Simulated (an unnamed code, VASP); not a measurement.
# TiSi in two plane-wave programs, part 2 of 3

One calculation is typed for both programs; each brings its own data sets. How far apart do they land? The cell is generated by rule, not measured, and may not be a known phase. The cell is taken from a series of runs on this material, whose earlier steps may have relaxed, scaled, displaced or heated it; both programs get it as it stands.

VASP 6.6.1 and the unnamed code.

So far: Starting point; the unnamed code: zone-centre phonons, PBEsol.

## (3) VASP: zone-centre phonons, PBEsol

Level of this step: PBEsol; plane waves and PAW (Ti_sv, Si); invented cell (VASP).

The same cell, functional, mesh and smearing now go to VASP, with its own data sets.

Lines of VASP's logs that name or quote its potential files are left out.

INCAR

```
SYSTEM = TiSi
PREC = Accurate
ENCUT = 500
EDIFF = 1E-08
NELM = 120
ISMEAR = 1
SIGMA = 0.2
LREAL = .FALSE.
ALGO = Normal
GGA = PS
NBANDS = 22
LASPH = .TRUE.
LORBIT = 11
LWAVE = .FALSE.
LCHARG = .FALSE.
ISIF = 2
IBRION = 8
GGA_COMPAT = .FALSE.
KPAR = 2
```

POSCAR

```
TiSi
1.0
    4.3456968558      0.0000000000      0.0000000000
   -2.1728484279      3.7634838742      0.0000000000
    0.0000000000      0.0000000000      4.9033771216
Ti Si
2 2
Direct
    0.3333333333      0.6666666667      0.2500000000
    0.6666666667      0.3333333333      0.7500000000
    0.6666666667      0.3333333333      0.2500000000
    0.3333333333      0.6666666667      0.7500000000
```

KPOINTS

```
Automatic mesh
0
Gamma
12 12 8
0 0 0
```

The projector-augmented-wave data sets are Ti_sv and Si (PBE family, release 64).

The run is started by

```
> mpirun -np 2 vasp_std
```

Output:

```text
[banner, memory and clock lines left out]
running    2 mpi-ranks, on    1 nodes
 distrk:  each k-point on    1 cores,    2 groups
 distr:  one band on    1 cores,    1 groups

 POSCAR found type information on POSCAR TiSi
 POSCAR found :  2 types and       4 ions
|                                                                             |
|               ----> ADVICE to this user running VASP <----                  |
|                                                                             |
|     You enforced a specific xc type in the INCAR file but a different       |
|     [... a line on the potential file left out ...]
|     I HOPE YOU KNOW WHAT YOU ARE DOING!                                     |
|                                                                             |

 LDA part: xc-table for (Slater+PW92), standard interpolation
 POSCAR, INCAR and KPOINTS ok, starting setup
 FFT: planning ... GRIDC
 FFT: planning ... GRID_SOFT
 FFT: planning ... GRID
 WAVECAR not read
 entering main loop
       N       E                     dE             d eps       ncg     rms          rms(c)
DAV:   1     0.318395934170E+03    0.31840E+03   -0.15548E+04  4220   0.150E+03
DAV:   2     0.508302602985E+01   -0.31331E+03   -0.30400E+03  4236   0.441E+02
DAV:   3    -0.302367214436E+02   -0.35320E+02   -0.34347E+02  7672   0.124E+02
DAV:   4    -0.333017705840E+02   -0.30650E+01   -0.30497E+01  5954   0.336E+01
DAV:   5    -0.335293799612E+02   -0.22761E+00   -0.22756E+00  6452   0.718E+00    0.166E+01
DAV:   6    -0.287391937409E+02    0.47902E+01   -0.39910E+01  5476   0.494E+01    0.572E+00
DAV:   7    -0.284296281349E+02    0.30957E+00   -0.53036E+00  5444   0.186E+01    0.355E+00
DAV:   8    -0.284091017861E+02    0.20526E-01   -0.42296E-01  6452   0.500E+00    0.787E-01
DAV:   9    -0.284067858325E+02    0.23160E-02   -0.57014E-02  5746   0.204E+00    0.373E-01
DAV:  10    -0.284078080674E+02   -0.10222E-02   -0.34431E-03  6196   0.529E-01    0.881E-02
DAV:  11    -0.284078339450E+02   -0.25878E-04   -0.56000E-04  6148   0.180E-01    0.549E-02
DAV:  12    -0.284078237616E+02    0.10183E-04   -0.13834E-04  5860   0.924E-02    0.620E-03
DAV:  13    -0.284078235376E+02    0.22398E-06   -0.34336E-06  6080   0.155E-02    0.315E-03
DAV:  14    -0.284078240304E+02   -0.49273E-06   -0.55977E-07  6380   0.529E-03    0.711E-04
DAV:  15    -0.284078240197E+02    0.10628E-07   -0.18087E-08  4262   0.132E-03    0.351E-04
DAV:  16    -0.284078240044E+02    0.15340E-07   -0.48124E-09  3548   0.703E-04    0.841E-05
DAV:  17    -0.284078239963E+02    0.80772E-08   -0.14309E-09  3512   0.389E-04
   1 F= -.28407824E+02 E0= -.28409529E+02  d E =0.511560E-02
 Linear response reoptimize wavefunctions to high precision
DAV:   1    -0.284078239940E+02    0.22847E-08   -0.40358E-10  3548   0.192E-04
DAV:   2    -0.284078239940E+02    0.30923E-10   -0.13534E-10  3284   0.102E-04
 Linear response DOF=           4
 Linear response progress:
  Degree of freedom:   1/  4
       N       E                     dE             d eps       ncg     rms          rms(c)
RMM:   1    -0.741776321769E+00   -0.74178E+00    0.16444E+01 16424   0.131E+02
RMM:   2    -0.691705472925E+00    0.50071E-01   -0.46502E-01 28456   0.474E+00    0.234E-01
RMM:   3    -0.687786490876E+00    0.39190E-02   -0.25838E-02 34335   0.121E+00    0.115E-01
RMM:   4    -0.688445347922E+00   -0.65886E-03   -0.15775E-02 39621   0.555E-01    0.338E-02
RMM:   5    -0.689832168239E+00   -0.13868E-02   -0.93324E-04 39170   0.190E-01    0.153E-02
RMM:   6    -0.690325790063E+00   -0.49362E-03   -0.50070E-04 40324   0.893E-02    0.520E-03
RMM:   7    -0.690424568683E+00   -0.98779E-04   -0.65652E-05 40472   0.377E-02    0.419E-03
RMM:   8    -0.690468256788E+00   -0.43688E-04   -0.38825E-05 39630   0.209E-02    0.245E-03
RMM:   9    -0.690557695352E+00   -0.89439E-04   -0.24689E-05 40982   0.118E-02    0.352E-04
RMM:  10    -0.690554941224E+00    0.27541E-05   -0.22620E-05 42672   0.704E-03    0.312E-04
RMM:  11    -0.690562179014E+00   -0.72378E-05   -0.17305E-05 41926   0.445E-03    0.168E-04
RMM:  12    -0.690565727221E+00   -0.35482E-05   -0.18220E-05 42405   0.307E-03    0.108E-04
RMM:  13    -0.690569063958E+00   -0.33367E-05   -0.15159E-05 40762   0.225E-03    0.252E-05
RMM:  14    -0.690569171288E+00   -0.10733E-06   -0.14119E-05 42581   0.173E-03    0.342E-05
RMM:  15    -0.690569539476E+00   -0.36819E-06   -0.10783E-05 41524   0.138E-03    0.299E-05
RMM:  16    -0.690569364832E+00    0.17464E-06   -0.98610E-06 41799   0.114E-03    0.510E-05
RMM:  17    -0.690570126223E+00   -0.76139E-06   -0.79102E-06 38814   0.973E-04    0.324E-05
RMM:  18    -0.690570172384E+00   -0.46162E-07   -0.72344E-06 42251   0.839E-04    0.324E-05
RMM:  19    -0.690570250573E+00   -0.78189E-07   -0.54977E-06 41610   0.735E-04    0.312E-05
RMM:  20    -0.690570267058E+00   -0.16485E-07   -0.50713E-06 42661   0.654E-04    0.371E-05
 first order change of Fermi-energy  -0.34049E-05
 force on displaced ion       1 direction 1 :  -9.231   0.003   0.000
 Linear response progress:
  Degree of freedom:   2/  4
       N       E                     dE             d eps       ncg     rms          rms(c)
RMM:   1    -0.683349950721E+00   -0.68335E+00    0.19932E+01  5849   0.132E+02
RMM:   2    -0.642763071343E+00    0.40587E-01   -0.41357E-01  9820   0.425E+00    0.207E-01
RMM:   3    -0.640744059504E+00    0.20190E-02   -0.27251E-02 11491   0.112E+00    0.104E-01
RMM:   4    -0.641134668371E+00   -0.39061E-03   -0.20107E-02 13459   0.562E-01    0.383E-02
RMM:   5    -0.642076872297E+00   -0.94220E-03   -0.11129E-03 13671   0.161E-01    0.210E-02
RMM:   6    -0.642495968934E+00   -0.41910E-03   -0.43564E-04 12969   0.843E-02    0.147E-02
RMM:   7    -0.642637188827E+00   -0.14122E-03   -0.10854E-04 12562   0.453E-02    0.308E-03
RMM:   8    -0.642634489516E+00    0.26993E-05   -0.77652E-05 14612   0.257E-02    0.210E-03
RMM:   9    -0.642694527797E+00   -0.60038E-04   -0.47630E-05 13746   0.149E-02    0.396E-04
RMM:  10    -0.642695047345E+00   -0.51955E-06   -0.42686E-05 14968   0.989E-03    0.252E-04
RMM:  11    -0.642696495356E+00   -0.14480E-05   -0.34964E-05 14198   0.708E-03    0.170E-04
RMM:  12    -0.642699618514E+00   -0.31232E-05   -0.34657E-05 14225   0.547E-03    0.796E-05
RMM:  13    -0.642700306204E+00   -0.68769E-06   -0.30087E-05 14292   0.447E-03    0.857E-05
RMM:  14    -0.642701088675E+00   -0.78247E-06   -0.28375E-05 14091   0.377E-03    0.904E-05
[...]
RMM:  18    -0.642701584325E+00   -0.58748E-07   -0.18000E-05 14399   0.240E-03    0.128E-04
RMM:  19    -0.642701737428E+00   -0.15310E-06   -0.15318E-05 14852   0.220E-03    0.144E-04
RMM:  20    -0.642701979401E+00   -0.24197E-06   -0.14916E-05 13426   0.205E-03    0.143E-04
RMM:  21    -0.642702024882E+00   -0.45480E-07   -0.12967E-05 14908   0.189E-03    0.158E-04
RMM:  22    -0.642702074583E+00   -0.49701E-07   -0.12279E-05 14324   0.177E-03    0.173E-04
RMM:  23    -0.642702115844E+00   -0.41261E-07   -0.10616E-05 14384   0.166E-03    0.187E-04
RMM:  24    -0.642702143095E+00   -0.27251E-07   -0.10458E-05 14607   0.155E-03    0.199E-04
RMM:  25    -0.642702299820E+00   -0.15672E-06   -0.89401E-06 14625   0.149E-03    0.188E-04
 first order change of Fermi-energy   0.13352E-02
 force on displaced ion       1 direction 3 :  -0.000   0.000 -13.075
 Linear response progress:
  Degree of freedom:   3/  4
       N       E                     dE             d eps       ncg     rms          rms(c)
RMM:   1    -0.239598547025E-01   -0.23960E-01   -0.15320E-02 29291   0.140E+00
RMM:   2    -0.202970873301E-01    0.36628E-02   -0.53573E-03 34330   0.336E-01    0.114E-01
RMM:   3    -0.204096844110E-01   -0.11260E-03   -0.99836E-04 36416   0.153E-01    0.549E-02
RMM:   4    -0.207093808716E-01   -0.29970E-03   -0.39644E-04 37472   0.911E-02    0.143E-02
RMM:   5    -0.207250825354E-01   -0.15702E-04   -0.10920E-04 38863   0.385E-02    0.596E-03
RMM:   6    -0.207637169868E-01   -0.38634E-04   -0.29550E-05 39904   0.176E-02    0.207E-03
RMM:   7    -0.207626880059E-01    0.10290E-05   -0.11018E-05 39360   0.910E-03    0.148E-03
RMM:   8    -0.207628041691E-01   -0.11616E-06   -0.52917E-06 39078   0.520E-03    0.613E-04
RMM:   9    -0.207652196815E-01   -0.24155E-05   -0.24004E-06 42133   0.285E-03    0.181E-04
RMM:  10    -0.207650120764E-01    0.20761E-06   -0.12965E-06 42267   0.160E-03    0.838E-05
RMM:  11    -0.207651109928E-01   -0.98916E-07   -0.82995E-07 42705   0.966E-04    0.561E-05
RMM:  12    -0.207652217339E-01   -0.11074E-06   -0.58401E-07 42787   0.606E-04    0.418E-05
RMM:  13    -0.207652918951E-01   -0.70161E-07   -0.35334E-07 41055   0.405E-04    0.121E-05
RMM:  14    -0.207653023695E-01   -0.10474E-07   -0.25840E-07 42180   0.265E-04    0.564E-06
RMM:  15    -0.207653188721E-01   -0.16503E-07   -0.18458E-07 42851   0.183E-04    0.473E-06
RMM:  16    -0.207653213106E-01   -0.24385E-08   -0.12408E-07 42731   0.128E-04    0.467E-06
RMM:  17    -0.207653323173E-01   -0.11007E-07   -0.10833E-07 41082   0.960E-05    0.318E-06
RMM:  18    -0.207653484649E-01   -0.16148E-07   -0.65791E-08 39746   0.761E-05    0.404E-06
RMM:  19    -0.207653411615E-01    0.73034E-08   -0.51438E-08 40457   0.605E-05    0.108E-06
 first order change of Fermi-energy  -0.97374E-04
 force on displaced ion       3 direction 1 :  -8.521   0.004   0.000
 Linear response progress:
  Degree of freedom:   4/  4
       N       E                     dE             d eps       ncg     rms          rms(c)
RMM:   1    -0.275157597033E-01   -0.27516E-01   -0.33865E-03  9422   0.186E+00
RMM:   2    -0.229933406054E-01    0.45224E-02   -0.82279E-03 11778   0.382E-01    0.712E-02
RMM:   3    -0.232149364590E-01   -0.22160E-03   -0.12739E-03 12232   0.158E-01    0.436E-02
RMM:   4    -0.235557890766E-01   -0.34085E-03   -0.45979E-04 12209   0.101E-01    0.112E-02
RMM:   5    -0.235342502358E-01    0.21539E-04   -0.75238E-05 12841   0.469E-02    0.114E-02
RMM:   6    -0.235544556982E-01   -0.20205E-04   -0.12305E-05 12355   0.270E-02    0.552E-03
RMM:   7    -0.236129643864E-01   -0.58509E-04   -0.72271E-06 13384   0.171E-02    0.186E-03
RMM:   8    -0.235987593857E-01    0.14205E-04    0.55075E-07 13785   0.817E-03    0.549E-04
RMM:   9    -0.235993010619E-01   -0.54168E-06    0.66266E-07 14664   0.429E-03    0.272E-04
RMM:  10    -0.235995219817E-01   -0.22092E-06    0.31750E-06 14329   0.245E-03    0.192E-04
RMM:  11    -0.236009115532E-01   -0.13896E-05   -0.36381E-06 13887   0.168E-03    0.841E-05
RMM:  12    -0.236010838123E-01   -0.17226E-06   -0.82359E-07 14690   0.112E-03    0.442E-05
RMM:  13    -0.236011916225E-01   -0.10781E-06   -0.45555E-07 14767   0.752E-04    0.176E-05
RMM:  14    -0.236011375251E-01    0.54097E-07   -0.37265E-07 14517   0.522E-04    0.333E-05
RMM:  15    -0.236011589603E-01   -0.21435E-07   -0.51206E-07 14703   0.371E-04    0.332E-05
RMM:  16    -0.236011287468E-01    0.30213E-07   -0.29640E-07 14193   0.278E-04    0.586E-05
RMM:  17    -0.236011575231E-01   -0.28776E-07   -0.34196E-07 13653   0.213E-04    0.408E-05
RMM:  18    -0.236011702988E-01   -0.12776E-07   -0.16198E-07 14259   0.153E-04    0.373E-05
RMM:  19    -0.236011824682E-01   -0.12169E-07   -0.21244E-07 14732   0.112E-04    0.337E-05
RMM:  20    -0.236011813187E-01    0.11495E-08   -0.11633E-07 14618   0.819E-05    0.364E-05
 first order change of Fermi-energy  -0.14947E-02
 force on displaced ion       3 direction 3 :  -0.000  -0.000 -12.901
 Linear response finished
```

[end of part 2 of 3]

[Lines on the potential files, build, host, timing and source positions are cut from VASP's logs without a mark.]

[Logs are printed without paths, hosts, clocks, repeated set-up lines and the standing remarks that a program may print on its own settings, such as how far it seeks lower states.]

[Hosts, paths, dates, database ids (printed as entryN), source tags and the programs' standing remarks are cut or masked in the printed files.]

[VASP runs that did not converge can be left out without a line of their own.]
